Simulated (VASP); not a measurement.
Calculation: r2SCAN meta-GGA, VASP's PBE PAW potentials (set 64) (plane waves; VASP). For the first row: Run with 520 eV cut-off, 9×9×9 Γ-centred mesh, Gaussian smearing of 0.050 eV, potentials Be S.

```json
[
 {"system": "BeS (zinc blende)", "energy (eV/atom)": "-7.3934"},
 {"system": "Be atom", "energy (eV/atom)": "-0.5407"},
 {"system": "S atom", "energy (eV/atom)": "-5.1165"}
]
```

Atoms are spin-polarised in a large box without symmetry, with the spin fixed by Hund's rule, and may not be in the lowest state of each functional; no zero-point energy is added.

Question: What is the cohesive energy per atom of BeS?

Answer: The references average (1×(-0.5407) + 1×(-5.1165))/2 = -2.8286 eV, so the cohesive energy is -2.8286 − (-7.3934) = 4.565 eV/atom. Measured: 4.360 eV/atom at 0 K (as given by CRC Handbook of Chemistry and Physics, Standard Thermodynamic Properties of Chemical Substances; atomisation enthalpy at 298 K (4.330) less the gas atoms' H298-H0 (0.067), plus the solid's thermal (0.032) and zero-point (0.062) energy from a Debye model with theta = 636 K fitted to S(298) = 34 J/(mol K); atoms in their measured spin-orbit ground levels; the uncertainty is an estimate of this correction alone).
